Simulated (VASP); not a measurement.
A run of VASP 6.6.1 is set up as follows.

The input INCAR:

```
SYSTEM = MoSeS
  PREC = Accurate
  ENCUT = 520
  EDIFF = 1E-6
  ISMEAR = 0
  SIGMA = 0.04
  LREAL = .False.
  LASPH = .True.
  NELM = 100
  ALGO = Fast
  ISIF = 2
  LWAVE = .False.
  LCHARG = .False.
  LDIPOL = .True.
  IDIPOL = 3
  DIPOL = 0.5 0.5 0.625
  GGA = PS
  IVDW = 13
  NBANDS = 20
```

KPOINTS

```
regular mesh
0
Gamma
  12 12 1
  0 0 0
```

The input POSCAR:

```
MoSeS
1.0
    3.2176710955      0.0000000000      0.0000000000
   -1.6088355478      2.7865849097      0.0000000000
    0.0000000000      0.0000000000     24.7600000000
S Mo Se
1 1 1
Direct
    0.3333333333      0.6666666667      0.5616743389
    0.6666666667      0.3333333333      0.6229610194
    0.3333333333      0.6666666667      0.6911424796
```

Potentials or basis: VASP PAW PBE potentials, release 64 (S, Mo_sv, Se).

Launch:

```sh
$ cat potpaw_PBE.64/S/POTCAR potpaw_PBE.64/Mo_sv/POTCAR potpaw_PBE.64/Se/POTCAR > POTCAR
$ mpirun -np 1 vasp_std > vasp.out
```

(1) Estimate the band gap on the k mesh.

(2) What does it give for the largest force?

Results:

(1) 1.65 eV, direct.

(2) 0.067 eV/Å.

Caveat: the PAW data sets were made with another functional, which shifts forces and pressure a little.

Run time: the PBEsol+D4 single point behind this (3 atoms in its input) took 1.9 min (wall time) on one MPI rank of Intel Xeon Platinum 8259CL (Skylake/Cascade Lake). The host was shared with other jobs.
